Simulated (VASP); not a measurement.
OSZICAR of a VASP run on CsCl (CsCl type):

### OSZICAR
```
       N       E                     dE             d eps       ncg     rms          rms(c)
DAV:   1     0.997880658374E+02    0.99788E+02   -0.69116E+03   480   0.114E+03
DAV:   2     0.519247305284E+00   -0.99269E+02   -0.93644E+02   736   0.187E+02
DAV:   3    -0.690529087316E+01   -0.74245E+01   -0.73971E+01   596   0.588E+01
DAV:   4    -0.698671088533E+01   -0.81420E-01   -0.81386E-01   576   0.752E+00
DAV:   5    -0.698783811926E+01   -0.11272E-02   -0.11271E-02   600   0.893E-01    0.233E+00
DAV:   6    -0.658862163693E+01    0.39922E+00   -0.67530E-01   544   0.451E+00    0.178E+00
DAV:   7    -0.653851199648E+01    0.50110E-01   -0.19725E-01   644   0.245E+00    0.106E+00
DAV:   8    -0.653868172234E+01   -0.16973E-03   -0.16832E-02   564   0.997E-01    0.152E-01
DAV:   9    -0.653927485999E+01   -0.59314E-03   -0.45661E-03   640   0.421E-01    0.126E-01
DAV:  10    -0.653935769861E+01   -0.82839E-04   -0.46575E-04   564   0.162E-01    0.151E-02
DAV:  11    -0.653937285079E+01   -0.15152E-04   -0.34480E-05   636   0.430E-02    0.657E-03
DAV:  12    -0.653937268771E+01    0.16308E-06   -0.10218E-05   584   0.206E-02    0.260E-03
DAV:  13    -0.653937258288E+01    0.10483E-06   -0.34510E-07   584   0.455E-03    0.124E-03
DAV:  14    -0.653937264385E+01   -0.60972E-07   -0.23963E-07   484   0.285E-03
   1 F= -.70130942E+01 E0= -.70130942E+01  d E =-.491677E-14
```

Which electronic solver shows in the log?

It is blocked Davidson (ALGO = Normal, or the opening steps of other solvers). The INCAR had ALGO = Normal.

Can the final energy be trusted as converged?

The run converged. It stopped with EDIFF = 1E-7, NELM = 100 (PBE GGA with D3 dispersion (zero damping), plane waves, VASP's PBE PAW potentials (set 64)).

The compound is CsCl in the CsCl type structure. This cell is one point of a volume scan, at 1.03 of the reference volume.
